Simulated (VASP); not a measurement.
Data:

```xyz
6
Lattice="1.5722 -2.7232 0.0000 1.5722 2.7232 0.0000 0.0000 0.0000 12.2507" Properties=species:S:1:pos:R:3 pbc="T T T"
Mo     1.5722     0.9077     3.0627
Mo     1.5722    -0.9077     9.1880
S      1.5722     0.9077    10.7459
S      1.5722    -0.9077     4.6205
S      1.5722    -0.9077     1.5049
S      1.5722     0.9077     7.6302
```

These are optB88-vdW, VASP's PBE PAW potentials (set 64) (plane waves; VASP) values and carry that method's errors. Numerical set-up: 520 eV cut-off, 7×7×2 Γ-centred mesh, Gaussian smearing of 0.050 eV, potentials Mo_sv S.

Energy and stress use the plane-wave basis of the starting cell.

### Question
The ions, cell shape and volume are relaxed. Predict the relaxed structure.

### Answer

```xyz
6
Lattice="1.5967 -2.7656 0.0000 1.5967 2.7656 0.0000 0.0000 0.0000 12.4661" Properties=species:S:1:pos:R:3 pbc="T T T"
Mo     1.5967     0.9219     3.1165
Mo     1.5967    -0.9219     9.3496
S      1.5967     0.9219    10.9194
S      1.5967    -0.9219     4.6863
S      1.5967    -0.9219     1.5467
S      1.5967     0.9219     7.7798
```
Space group P6_3/mmc (194), at a tolerance of 0.03 Å.

### Question
How do energy and volume change from the first to the last step?

### Answer
The energy (σ→0) changes by -12.9 meV/atom and the volume by +5.0 %, in 9 ionic steps.

```json
[
 {"step": "1", "E(σ→0) (eV)": "-31.2505", "max force (eV/Å)": "0.488", "pressure (GPa)": "5.98", "volume (Å³)": "104.90"},
 {"step": "2", "E(σ→0) (eV)": "-31.0856", "max force (eV/Å)": "1.222", "pressure (GPa)": "-8.67", "volume (Å³)": "115.13"},
 {"step": "3", "E(σ→0) (eV)": "-31.3197", "max force (eV/Å)": "0.180", "pressure (GPa)": "0.11", "volume (Å³)": "108.36"},
 {"step": "4", "E(σ→0) (eV)": "-31.3198", "max force (eV/Å)": "0.168", "pressure (GPa)": "0.20", "volume (Å³)": "108.29"},
 {"step": "5", "E(σ→0) (eV)": "-31.3255", "max force (eV/Å)": "0.037", "pressure (GPa)": "0.09", "volume (Å³)": "108.89"},
 {"step": "6", "E(σ→0) (eV)": "-31.3255", "max force (eV/Å)": "0.035", "pressure (GPa)": "0.06", "volume (Å³)": "108.90"},
 {"step": "7", "E(σ→0) (eV)": "-31.3259", "max force (eV/Å)": "0.033", "pressure (GPa)": "0.03", "volume (Å³)": "109.02"},
 {"step": "8", "E(σ→0) (eV)": "-31.3269", "max force (eV/Å)": "0.024", "pressure (GPa)": "-0.01", "volume (Å³)": "109.38"},
 {"step": "9", "E(σ→0) (eV)": "-31.3276", "max force (eV/Å)": "0.008", "pressure (GPa)": "-0.09", "volume (Å³)": "110.10"}
]
```

The compound is MoS2 in the 2H layered structure. This run relaxes it. Symmetry was kept, so distortions that lower it aren't found.
